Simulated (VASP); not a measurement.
# Cs2P3 (P6/mmm) in VASP: single point with PBE

Aim: the single point of Cs2P3 with PBE.

Program: VASP 6.6.1. These are calculated values, not measurements. Logs are shortened: lines on timing, memory, paths and dates and some standing lists are left out, and cuts for length are marked.

### Step 1. The cell of the first run

Symmetry: P6/mmm, No. 191, hexagonal system. Conventional cell: a = 6.319 Å, b = 6.319 Å, c = 6.667 Å, α = 90.00°, β = 90.00°, γ = 120.00°. Cs (site symmetry -6m2) has 3 Cs at 3.65 Å and 12 P at 3.83 to 4.94 Å within 5.0 Å. Within 2.9 Å of P (site symmetry 6mm) lie 2 P at 2.18 to 2.30 Å. Within 2.9 Å of P (site symmetry 6/mmm) lie 2 P at 2.18 Å.

### Step 2. Single point, PBE

Contents of POSCAR:

```
Cs2P3
1.0
    6.3194402986      0.0000000000      0.0000000000
   -3.1597201493      5.4727958363      0.0000000000
    0.0000000000      0.0000000000      6.6666591835
Cs P
2 3
Direct
    0.3333333333      0.6666666667      0.5000000000
    0.6666666667      0.3333333333      0.5000000000
    0.0000000000      0.0000000000      0.6728241746
    0.0000000000      0.0000000000      0.3271758254
    0.0000000000      0.0000000000      0.0000000000
```

Contents of INCAR.step1:

```
SYSTEM = Cs2P3
ALGO     = Normal         ! electronic algorithm
EDIFF    = 1E-6           ! SCF threshold, eV
ENCUT    = 520            ! plane-wave cutoff, eV
GGA      = PE             ! functional
ISIF     = 2              ! what is computed and relaxed
ISMEAR   = 0              ! smearing method
LASPH    = .TRUE.         ! aspherical terms in the spheres
LCHARG   = .TRUE.         ! write CHGCAR
LREAL    = .FALSE.        ! projectors in reciprocal space
LWAVE    = .FALSE.        ! write WAVECAR
NBANDS   = 24             ! bands
NELM     = 100            ! most SCF steps
PREC     = Accurate       ! precision mode
SIGMA    = 0.1            ! smearing width, eV
```

Contents of KPOINTS.step1:

```
k-points
0
G
  9 9 6
  0 0 0
```

Contents of INCAR.step2:

```
SYSTEM = Cs2P3
ALGO     = Normal         ! electronic algorithm
EDIFF    = 1E-6           ! SCF threshold, eV
ENCUT    = 520            ! plane-wave cutoff, eV
GGA      = PE             ! functional
ICHARG   = 11             ! starting density
ISIF     = 2              ! what is computed and relaxed
ISMEAR   = -5             ! smearing method
LASPH    = .TRUE.         ! aspherical terms in the spheres
LCHARG   = .FALSE.        ! write CHGCAR
LORBIT   = 11             ! projections on sites
LREAL    = .FALSE.        ! projectors in reciprocal space
LWAVE    = .FALSE.        ! write WAVECAR
NBANDS   = 24             ! bands
NEDOS    = 1001           ! points of the DOS
NELM     = 100            ! most SCF steps
PREC     = Accurate       ! precision mode
SIGMA    = 0.1            ! smearing width, eV
```

Contents of KPOINTS.step2:

```
k-points
0
G
  14 14 9
  0 0 0
```

Potentials or basis: VASP PAW PBE potentials, release 64 (Cs_sv, P).

The run is started by

```console
cat potpaw_PBE.64/Cs_sv/POTCAR potpaw_PBE.64/P/POTCAR > POTCAR
cp INCAR.step1 INCAR
cp KPOINTS.step1 KPOINTS
mpirun -np 1 vasp_std > vasp.out
cp INCAR.step2 INCAR
cp KPOINTS.step2 KPOINTS
mpirun -np 1 vasp_std > vasp.out
```

OUTCAR:

```text
SYSTEM = Cs2P3
   EDIFF = 1E-6
   ENCUT = 520
   GGA = PE
   ICHARG = 11
   ISIF = 2
   ISMEAR = -5
   LASPH = .TRUE.
   LORBIT = 11
   LREAL = .FALSE.
   NELM = 100
   PREC = Accurate

 ion  position               nearest neighbor table
   1  0.333  0.667  0.500-
   2  0.667  0.333  0.500-
   3  0.000  0.000  0.673-   5 2.18   4 2.30
   4  0.000  0.000  0.327-   5 2.18   3 2.30
   5  0.000  0.000  0.000-   3 2.18   4 2.18

  LATTYP: Found a hexagonal cell.
 ALAT       =     6.3194402986
 C/A-ratio  =     1.0549445629

  Lattice vectors:

 A1 = (   6.3194402986,   0.0000000000,   0.0000000000)
 A2 = (  -3.1597201493,   5.4727958363,   0.0000000000)
 A3 = (   0.0000000000,   0.0000000000,   6.6666591835)

Analysis of symmetry for initial positions (statically):
=====================================================================
 Subroutine PRICEL returns:
 Original cell was already a primitive cell.

 Routine SETGRP: Setting up the symmetry group for a
 hexagonal supercell.

 Subroutine GETGRP returns: Found 24 space group operations
 (whereof 24 operations were pure point group operations)
 out of a pool of 24 trial point group operations.

The static configuration has the point symmetry D_6h.

Analysis of symmetry for dynamics (positions and initial velocities):
=====================================================================
 Subroutine PRICEL returns:
 Original cell was already a primitive cell.

 Routine SETGRP: Setting up the symmetry group for a
 hexagonal supercell.

 Subroutine GETGRP returns: Found 24 space group operations
 (whereof 24 operations were pure point group operations)
 out of a pool of 24 trial point group operations.

The dynamic configuration has the point symmetry D_6h.

 Subroutine INISYM returns: Found 24 space group operations
 (whereof 24 operations are pure point group operations),
 and found     1 'primitive' translations

----------------------------------------------------------------------------------------

                                     Primitive cell

  volume of cell :     230.5665

  direct lattice vectors                    reciprocal lattice vectors
     6.319440299  0.000000000  0.000000000     0.158241862  0.091360982  0.000000000
    -3.159720149  5.472795836  0.000000000     0.000000000  0.182721963  0.000000000
     0.000000000  0.000000000  6.666659184     0.000000000  0.000000000  0.150000168

  length of vectors
     6.319440299  6.319440299  6.666659184     0.182721963  0.182721963  0.150000168

  position of ions in fractional coordinates (direct lattice)
     0.333333333  0.666666667  0.500000000
     0.666666667  0.333333333  0.500000000
     0.000000000  0.000000000  0.672824175
     0.000000000  0.000000000  0.327175825
     0.000000000  0.000000000  0.000000000

  ion indices of the primitive-cell ions
   primitive index   ion index
                 1           1
                 2           2
                 3           3
                 4           4
                 5           5

----------------------------------------------------------------------------------------

 KPOINTS: k-points

Automatic generation of k-mesh.
 Grid dimensions read from file:
 generate k-points for:   14   14    9

 Generating k-lattice:

  Cartesian coordinates                     Fractional coordinates (reciprocal lattice)
     0.011302990  0.006525784  0.000000000     0.071428571  0.000000000  0.000000000
     0.000000000  0.013051569  0.000000000     0.000000000  0.071428571  0.000000000
     0.000000000  0.000000000  0.016666685     0.000000000  0.000000000  0.111111111

  Length of vectors
     0.013051569  0.013051569  0.016666685

  Shift w.r.t. Gamma in fractional coordinates (k-lattice)
     0.000000000  0.000000000  0.000000000

 TETIRR: Found   1729 inequivalent tetrahedra from    10584

 Subroutine IBZKPT returns following result:
 ===========================================

 Found    120 irreducible k-points:

 Following reciprocal coordinates:
            Coordinates               Weight
  0.000000  0.000000  0.000000      1.000000
  0.071429  0.000000  0.000000      6.000000
  0.142857  0.000000  0.000000      6.000000
  0.214286  0.000000  0.000000      6.000000
  0.285714  0.000000  0.000000      6.000000
  0.357143 -0.000000  0.000000      6.000000
[... 16 lines left out ...]
  0.285714  0.285714  0.000000      6.000000
  0.357143  0.285714  0.000000      6.000000
 [... further k-points ...]
   k-points           NKPTS =    120   k-points in BZ     NKDIM =    120   number of bands    NBANDS=     24
   number of dos      NEDOS =   1001   number of ions     NIONS =      5
   total plane-waves  NPLWV = 115200
   dimension x,y,z NGX =    48 NGY =   48 NGZ =   50
   dimension x,y,z NGXF=    96 NGYF=   96 NGZF=  100
   ions per type =               2   3
   NGX,Y,Z   is equivalent  to a cutoff of  12.63, 12.63, 12.47 a.u.
   NGXF,Y,Z  is equivalent  to a cutoff of  25.25, 25.25, 24.94 a.u.
 SYSTEM =  Cs2P3
   PREC   = accura    normal or accurate (medium, high low for compatibility)
   ISTART =      0    job   : 0-new  1-cont  2-samecut
   ICHARG =     11    charge: 1-file 2-atom 10-const
   ISPIN  =      1    spin polarized calculation?
   LNONCOLLINEAR =      F non collinear calculations
   LSORBIT =      F    spin-orbit coupling
   LASPH  =      T    aspherical Exc in radial PAW
   ENCUT  =  520.0 eV  38.22 Ry    6.18 a.u.  11.75 11.75 12.40*2*pi/ulx,y,z
   NELM   =    100;   NELMIN=  2; NELMDL=  0     # of ELM steps
   EDIFF  = 0.1E-05   stopping-criterion for ELM
   LREAL  =      F    real-space projection
   EDIFFG = 0.1E-04   stopping-criterion for IOM
   NSW    =      0    number of steps for IOM
   IBRION =     -1    ionic relax: 0-MD 1-quasi-New 2-CG
   NFREE  =      0    steps in history (QN), initial steepest desc. (CG)
   ISIF   =      2    stress and relaxation
   ISYM   =      2    0-nonsym 1-usesym 2-fastsym
   POTIM  = 0.5000    time-step for ionic-motion
   TEBEG  =    0.0;   TEEND  =   0.0 temperature during run
   PSTRESS=    0.0 pullay stress
   NELECT =      33.0000    total number of electrons
   NUPDOWN=      -1.0000    fix difference up-down
   EMIN   =  10.00;   EMAX   =-10.00  energy-range for DOS
   EFERMI =   0.00;   METHOD = LEGACY
   ISMEAR =    -5;   SIGMA  =   0.10  broadening in eV -4-tet -1-fermi 0-gaus
   EFERMI_NEDOS =   21; number of points for ismear=-14 and -15
   IALGO  =     38    algorithm
   IMIX   =      4    mixing-type and parameters
     AMIX     =   0.40;   BMIX     =  1.00
     AMIX_MAG =   1.60;   BMIX_MAG =  1.00
  volume/ion in A,a.u.               =      46.11       311.19
  Fermi-wavevector in a.u.,A,eV,Ry     =   0.856342  1.618252  9.977455  0.733322
  Thomas-Fermi vector in A             =   1.973230
   LORBIT       =     11    0 simple, 1 ext, 2 COOP (PROOUT), +10 PAW based schemes
   GGA     = PE    functional components
   LHFCALC =     F    Hartree Fock is set to
   AEXX    =    0.0000 exact exchange contribution
   IVDW    =     0    specifies the selected vdW correction
   LEPSILON=     F    determine dielectric tensor
   LRPA    =     F    only Hartree local field effects (RPA)
 non-spin polarized calculation
 Fermi weights with tetrahedron method with Bloechl corrections
  energy-cutoff  :      520.00
  volume of cell :      230.57
 maximum number of plane-waves:      6236
 NGX is ok and might be reduce to    48

 number of electron      33.0000003 magnetization

 Free energy of the ion-electron system (eV)
  ---------------------------------------------------
  ext. energy  EPLUGINS =         0.00000000
  ---------------------------------------------------
  free energy    TOTEN  =       -17.83212121 eV

  energy without entropy =      -17.83212121  energy(sigma->0) =      -17.83212121

 E-fermi :   1.8914     XC(G=0):  -6.7448

 val. band max:        1.8959052194   @ k =   0.4286   0.1429   0.1111
 cond. band min:       1.8882266670   @ k =   0.4286   0.0000   0.1111
 fundamental gap:     -0.0076785524
 Fermi energy:         1.8913528833

 k-point     1 :       0.0000    0.0000    0.0000
  band No.  band energies     occupation
      1     -21.8006      2.00000
      2     -21.4509      2.00000
      3     -10.6812      2.00000
      4      -9.0962      2.00000
      5      -9.0962      2.00000
      6      -8.6983      2.00000
[... 16 lines left out ...]
     23       4.3991      0.00000
     24       5.8768      0.00000

 k-point     2 :       0.0714    0.0000    0.0000
  band No.  band energies     occupation
      1     -21.7969      2.00000
      2     -21.4550      2.00000
      3     -10.6845      2.00000
      4      -9.1043      2.00000
      5      -9.0880      2.00000
      6      -8.6910      2.00000
[... 16 lines left out ...]
     23       4.4788      0.00000
     24       5.5380      0.00000

 k-point     3 :       0.1429    0.0000    0.0000
  band No.  band energies     occupation
      1     -21.7860      2.00000
      2     -21.4670      2.00000
      3     -10.6943      2.00000
      4      -9.1263      2.00000
      5      -9.0626      2.00000
      6      -8.6698      2.00000
[... 16 lines left out ...]
     23       4.6925      0.00000
     24       5.1600      0.00000
[... 514 lines left out ...]
 k-point    23 :       0.2857    0.2857    0.0000
  band No.  band energies     occupation
      1     -21.6621      2.00000
      2     -21.5976      2.00000
      3     -10.7894      2.00000
      4      -9.1986      2.00000
      5      -8.6812      2.00000
      6      -8.4519      2.00000
[... 16 lines left out ...]
     23       4.4998      0.00000
     24       4.8754      0.00000

 k-point    24 :       0.3571    0.2857    0.0000
  band No.  band energies     occupation
      1     -21.6443      2.00000
      2     -21.6156      2.00000
      3     -10.7943      2.00000
      4      -9.1976      2.00000
      5      -8.6123      2.00000
      6      -8.4727      2.00000
[... 16 lines left out ...]
     23       4.4623      0.00000
     24       4.8761      0.00000

 [... further k-points ...]

------------------------ aborting loop because EDIFF is reached ----------------------------------------

  FORCE on cell =-STRESS in cart. coord.  units (eV):
  Direction    XX          YY          ZZ          XY          YZ          ZX
  --------------------------------------------------------------------------------------
  -------------------------------------------------------------------------------------
  Total       -1.4175321     -1.4175321     -1.5428756     -0.0000000      0.0000000     -0.0000000
  in kB       -9.8502528     -9.8502528    -10.7212485     -0.0000000      0.0000000     -0.0000000
  external PRESSURE =     -10.1405847 kB  Pullay stress =       0.0000000 kB

 VOLUME and BASIS-vectors are now :
 -----------------------------------------------------------------------------
  energy-cutoff  :      520.00
  volume of cell :      230.57
      direct lattice vectors                 reciprocal lattice vectors
     6.319440299  0.000000000  0.000000000     0.158241862  0.091360982  0.000000000
    -3.159720149  5.472795836  0.000000000     0.000000000  0.182721963  0.000000000
     0.000000000  0.000000000  6.666659184     0.000000000  0.000000000  0.150000168

 POSITION                                       TOTAL-FORCE (eV/Angst)
 -----------------------------------------------------------------------------------
     -0.00000      3.64853      3.33333        -0.000000      0.000000      0.000000
      3.15972      1.82427      3.33333        -0.000000      0.000000      0.000000
      0.00000      0.00000      4.48549         0.000000     -0.000000      0.331979
      0.00000      0.00000      2.18117         0.000000      0.000000     -0.331979
      0.00000      0.00000      0.00000         0.000000      0.000000      0.000000
 -----------------------------------------------------------------------------------
    total drift:                               -0.000000      0.000000      0.000000

  FREE ENERGIE OF THE ION-ELECTRON SYSTEM (eV)
  ---------------------------------------------------
  free  energy   TOTEN  =       -17.8321212144 eV

  energy  without entropy=      -17.8321212144  energy(sigma->0) =      -17.83212121

 total charge

# of ion       s       p       d       tot
------------------------------------------
    1        1.834   4.697   0.046   6.576
    2        1.834   4.697   0.046   6.576
    3        1.092   1.327   0.000   2.419
    4        1.092   1.327   0.000   2.419
    5        1.090   1.336   0.000   2.426
--------------------------------------------------
tot          6.941  13.385   0.091  20.417
```

Run time: 5.6 min. Hardware: 1 thread of Intel Xeon 6975P-C (Granite Rapids), shared host; peak memory 0.69 GiB.

What came out:

```
Valence electrons inside the program's atomic spheres : Cs 6.58; P 2.42, 2.43 (each value once)
```

Caveat: spin-orbit coupling is left out, which moves the levels of the heavy elements.
